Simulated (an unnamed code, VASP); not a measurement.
# W2C: VASP beside the unnamed code, part 2 of 2

One calculation is typed for both programs; each brings its own data sets. How far apart do they land? The cell is taken from a series of runs on this material, whose earlier steps may have relaxed, scaled, displaced or heated it; both programs get it as it stands.

VASP 6.6.1 and the unnamed code.

So far: The starting structure; VASP: zone-centre phonons, PBE.

### Step 3. The unnamed code: zone-centre phonons, PBE

Level of this step: the unnamed code beside VASP: Kohn-Sham DFT, plane waves, PBE (unnamed code).

The unnamed code runs on its PAW soft_1 files.

The same cell, functional, mesh and smearing now go to the unnamed code, which takes its cutoff from its data sets.

Contents of input.yaml:

```yaml
crystal:
  lattice:
    - [2.9026676068, 0.0, 0.0]
    - [-1.4513338034, 2.4888949369, 0.0]
    - [0.0, 0.0, 28.6]
  atoms:
    - { symbol: C, position: [0.0, 0.0, 0.3496503497] }
    - { symbol: W, position: [0.3353105974, 0.6706211948, 0.3955621885] }
    - { symbol: W, position: [0.6646894026, 0.3293788052, 0.3037385109] }
  periodic: [true, true, false]
kpoints:
  mp_grid: { grid: [18, 18, 1] }
hamiltonian:
  xc: pbe
  pseudopotentials: { kind: paw, paw: { folder: soft_1 } }
scf:
  occupations: { method: methfessel_paxton, width: 0.2 }
output:
  eigenvalues: true
phonons:
  method: dfpt
```

The run is started by

```sh
$ dft run input.yaml --threads 4 --pin off --max-ram 16384MiB --backend cpu --events-out ev --progress --plain --runs-dir out
```

Numbers of over 12 decimals in the logs are rounded to 6 here.

The log of the run:

```text
Warning: crystal.symmetry: narrowed to the stabiliser of the run's FFT grids — unitary ops 4 → 2. A phonons.method: dfpt run fills in the rows of the dynamical matrix that it does not solve by its symmetry operations, which is exact only for operations that map its FFT grids onto themselves: filled in by any other, the frequencies could depend on the order in which like atoms are typed, or, by more than the grids' own error, on where the crystal sits among the grids' points. Excluded: 2 operations. The run can therefore solve more perturbations, solve them on more k-points, or both, and cost more. [rest of the remark cut]
Engine: dft, aarch64-unknown-linux-gnu
Pseudopotentials: kind: paw
Pseudopotential: C, paw, valence charge 4, recommended cutoff 420 eV (normal), soft_1/C.paw
Pseudopotential: W, paw, valence charge 14, recommended cutoff 420 eV (normal), soft_1/W.paw
Functional definition: PBE
  parameter kappa = 0.804
  parameter beta = 0.066725
  exchange = pbe_x(kappa = kappa, mu = beta*pi^2/3)
  correlation = pbe_c(beta = beta)
Crystal: 3 atoms, lattice volume = 206.619 Å³
Basis set: ecut = 420 eV, 4031 PW (Γ), exchange–correlation on 40×40×384 points (8 copies of the dense FFT grid, shifted against one another)
Bands: 20, of which v1, the nominal top of the filled ones, is band 16 counted from 1 (15 counted from 0)
Symmetry: 4 space group operations
k-points: 91 of 324 (irreducible under 2 space group operations, time reversal used)
Non-local potential: C, projectors of the file, l = 0: 2, l = 1: 2, l = 2: 1
Non-local potential: W, projectors of the file, l = 0: 3, l = 1: 2, l = 2: 2, l = 3: 1
PAW form: soft (Blöchl's): semilocal exchange-correlation on the pseudo side does not see the compensation charge
PAW one-centre angular grid: C, 110 points (default); XC on 64 Gauss nodes
PAW one-centre angular grid: W, 590 points (default); XC on 64 Gauss nodes
Initial density: superposition of atomic densities (neutral atoms: chi_scale 0, normalization atom)
Initial wavefunctions: pseudopotential atomic-orbital guess
Functional: x = pbe(κ = 0.804, μ = 0.219515), c = pbe(β = 0.066725)
SCF iter   1: F=—  HF=-21022.475916 eV  |F-HF|=—  |Δ(HF+E_count)|=         —  Δρ=5.38e-2  dr2=1.36e1  ethr=3.10e-3  ⟨swp⟩=11.7  Hψ=32899  notcnv=0
automatic band count: the SCF goes on with 24 bands, as 20 were too few: they end inside the smearing window of the response
preconditioner: auto → LDOS  [metal: Δε(μ)=0.007 eV  Ē_g=9.384 eV  σ=0.200 eV  W_gap=0.03  n_scr=18 (ndim 8)  ℏωp=10.3 eV  f_vac=0.738  D(μ)=1.58/eV (n_scr^D=10)  β→1.0]
SCF iter   2: F=—  HF=-21024.281562 eV  |F-HF|=—  |Δ(HF+E_count)|=    1.81e0  S|Δr|=    0.00e0  Δρ=6.85e-2  dr2=2.39e1  ethr=3.10e-3  ⟨swp⟩=5.7  Hψ=7757  notcnv=0  defer=247
SCF iter   3: F=—  HF=-21019.864145 eV  |F-HF|=—  |Δ(HF+E_count)|=    4.42e0  S|Δr|=    0.00e0  Δρ=1.62e-2  dr2=8.46e-1  ethr=3.10e-3  ⟨swp⟩=4.5  Hψ=6573  notcnv=0  defer=187
SCF iter   4: F=—  HF=-21019.715081 eV  |F-HF|=—  |Δ(HF+E_count)|=   1.49e-1  S|Δr|=    0.00e0  Δρ=2.09e-3  dr2=9.07e-3  ethr=2.64e-3  ⟨swp⟩=3.4  Hψ=4521  notcnv=0  defer=245
SCF iter   5: F=—  HF=-21019.718097 eV  |F-HF|=—  |Δ(HF+E_count)|=   3.02e-3  S|Δr|=    0.00e0  Δρ=7.32e-4  dr2=8.70e-4  ethr=2.83e-5  ⟨swp⟩=3.8  Hψ=4847  notcnv=0  defer=245
SCF iter   6: F=—  HF=-21019.718129 eV  |F-HF|=—  |Δ(HF+E_count)|=   3.20e-5  S|Δr|=    0.00e0  Δρ=2.63e-4  dr2=7.93e-5  ethr=2.72e-6  ⟨swp⟩=4.3  Hψ=4413  notcnv=0  defer=245
SCF iter   7: F=—  HF=-21019.718215 eV  |F-HF|=—  |Δ(HF+E_count)|=   8.63e-5  S|Δr|=    0.00e0  Δρ=7.38e-5  dr2=7.32e-6  ethr=2.48e-7  ⟨swp⟩=3.3  Hψ=4277  notcnv=0  defer=245
SCF iter   8: F=—  HF=-21019.718209 eV  |F-HF|=—  |Δ(HF+E_count)|=   6.07e-6  S|Δr|=    0.00e0  Δρ=2.32e-5  dr2=4.41e-7  ethr=2.29e-8  ⟨swp⟩=4.4  Hψ=4954  notcnv=0  defer=245
SCF iter   9: F=—  HF=-21019.718334 eV  |F-HF|=—  |Δ(HF+E_count)|=   1.25e-4  S|Δr|=    0.00e0  Δρ=3.25e-6  dr2=1.23e-8  ethr=1.38e-9  ⟨swp⟩=3.7  Hψ=4545  notcnv=0  defer=246
SCF iter  10: F=—  HF=-21019.718334 eV  |F-HF|=—  |Δ(HF+E_count)|=   4.42e-8  S|Δr|=    0.00e0  Δρ=4.25e-7  dr2=2.92e-10  ethr=3.85e-11  ⟨swp⟩=4.3  Hψ=5112  notcnv=0  defer=247
SCF iter  11: F=—  HF=-21019.718334 eV  |F-HF|=—  |Δ(HF+E_count)|=   1.76e-9  S|Δr|=    0.00e0  Δρ=9.35e-8  dr2=1.20e-11  ethr=1.00e-12  ⟨swp⟩=3.6  Hψ=4598  notcnv=0  defer=247
SCF iter  12: F=-21019.718334 eV  HF=-21019.718334 eV  |F-HF|=1.09e-11  |Δ(HF+E_count)|=  6.91e-11  S|Δr|=    0.00e0  Δρ=2.59e-8  dr2=1.68e-12  ethr=1.00e-12  ⟨swp⟩=24.9  Hψ=21746  notcnv=0
SCF 1 converged in 12 iterations: F = -21019.718334 eV  dr2 = 1.68e-12
  greatest PAW one-centre occupation: 0.999 electrons in one spin orbital (limit 2), on the W atom at site 2 (counted from 0), in its partial waves of l = 0
DFPT response loops at Γ: preconditioner auto → none (partly filled bands, converged f_vac=0.744); β = 0.50; Broyden in place of MSR1
SCF converged after 12 iterations
Stability not checked: this state was not tested for a lower state beside it, because cold or Methfessel-Paxton smearing, or corrected tetrahedra, fill the levels in a way that the test cannot read (fill_not_monotonic; see scf.lower_state_search)
Free energy (F): -21019.718334 eV
Harris-Foulkes:  -21019.718334 eV  (|F-HF|=1.09e-11)
Internal energy: -21019.719555 eV  (E = F + TS)
E sigma→0 (E₀):  -21019.718640 eV
Entropy (-TS):   0.001221 eV (0.407 meV/atom)
Fermi energy:    -5.217204 eV
Step filling:    the computed levels leave a gap of 0.0118 eV = 0.1 smearing widths at the electron count; against every level under it full and every level over it empty, smearing changes F+E_penalty+E_count by +0.484 meV and its σ→0 estimate by +0.179 meV
--- Per-component energies (eV) ---
  E_band       = -998.788650
  E_kinetic    = 927.661505
  E_local      = -73544.578174  (includes V_loc(G=0)·N_el)
  E_nonlocal   = -26.933217
  E_hartree    = 36247.164362
  E_xc         = -580.072912
  E_vxc        = -517.560873  (∫ρ·V_xc dr)
  E_paw        = -17255.193403  (= ΣΔE_a)
  E_vpaw       = -331.706935  (= ΣTr[D̂ρ^β])
  E_aug_tail   = 0.000310  (compensation charges beyond the density's cutoff)
  E_ewald      = 33212.231974
  E_smearing   = 0.001221  (= −TS)
  E_closure    = -0.000000  (closes the sum)
  Σ components = -21019.718334   (vs F -21019.718334, Δ=0.00e0)
--- Band table (eV; the first three rows and the last of 91) ---
  k-point 0: bands = [... 12 lower, -8.8283, -6.1943, -6.1424, -6.1254, -5.9117, -4.0316, -4.0076, -3.6867, ... 4 higher]
  k-point 1: bands = [... 12 lower, -8.7487, -6.3010, -6.1005, -6.0426, -6.0213, -4.3083, -4.2127, -3.4893, ... 4 higher]
  k-point 2: bands = [... 12 lower, -8.5692, -6.6007, -6.5083, -5.8833, -5.7142, -4.5262, -4.3986, -3.3892, ... 4 higher]
  k-point 90: bands = [... 12 lower, -7.6572, -6.8540, -6.5823, -5.7534, -4.2572, -3.3675, -2.2317, -1.3113, ... 4 higher]
--- Phonons (Γ-DFPT): 9 representative perturbations + reference, on 91 of 324 k-points (Σ response iterations 46) ---
  ASR residual: 7.545e-5 → 0.000e0 eV/Å²; symmetrization residual: 9.453e-6 eV/Å²
  The last average, over the group as it would stand without the narrowing to the FFT grids, took up to 1.565e-6 eV/Å² of the zone centre's force constants
  ASR residual per site (eV/Å²): 7.54e-5 2.28e-5 2.20e-5
  Γ frequencies (cm⁻¹): 0.00 0.00 0.00 91.33 91.97 150.03 582.98 585.22 708.44
  non-analytic LO–TO correction: not included (Born effective charges unavailable; polar crystals: no LO–TO splitting at Γ)
```

The job ended after 1.7 min (4 threads of Arm Neoverse V2, shared host; peak memory 1.4 GiB).

The column dr2 measures how far the density is from self-consistency, as an energy; F and HF (Harris–Foulkes) agree once it is small.

### Step 4. Comparison

Known differences besides the potentials themselves: the unnamed code cuts the interaction across the vacuum, VASP repeats the sheet without a dipole correction; the data sets hold 32 valence electrons in the unnamed code (on its PAW soft_1 files) and 16 in VASP; the cutoff is 420 eV in the unnamed code and 600 eV in VASP. Total energies have different zeros and are not compared.

Compared:

```
             quantity  unnamed  VASP  difference
optical mode 1 (cm⁻¹)    91.3   93.6     -2.38 %
optical mode 2 (cm⁻¹)    92.0   94.4     -2.57 %
optical mode 3 (cm⁻¹)   150.0  152.8     -1.79 %
optical mode 4 (cm⁻¹)   583.0  593.7     -1.80 %
optical mode 5 (cm⁻¹)   585.2  596.3     -1.86 %
optical mode 6 (cm⁻¹)   708.4  721.9     -1.87 %
```

Modes are paired by rising frequency, not by their patterns, so a pair may set unlike modes beside each other; they are those without the splitting of longitudinal modes. Where the cell holds vacuum, a pressure given here is an average over it and none of the material.

### Step 5. What came out

| Quantity | Value |
| --- | --- |
| r.m.s. difference of the optical zone-centre modes, each program's sorted by frequency (zone-centre phonons, PBE) | 8.5 cm⁻¹ |
| difference in optical mode 2 (zone-centre phonons, PBE) | -2.6 % |

In words: The r.m.s. difference of the optical zone-centre modes, each program's sorted by frequency is 8.5 cm⁻¹ (zone-centre phonons, PBE). The data sets hold unlike numbers of valence electrons (32 in the unnamed code and 16 in VASP), so part of the differences may come from the potentials. Among the rows given in per cent, the largest difference of the zone-centre phonons, PBE pair is in optical mode 2, -2.6 %. How closely two codes agree says nothing of how well the functional describes the real material.

[Lines on the potential files, build, host, timing and source positions are cut from VASP's logs without a mark.]

[Logs are printed without paths, hosts, clocks, repeated set-up lines and the standing remarks that a program may print on its own settings, such as how far it seeks lower states.]

[Hosts, paths, dates, database ids (printed as entryN), source tags and the programs' standing remarks are cut or masked in the printed files.]

[VASP runs that did not converge can be left out without a line of their own.]
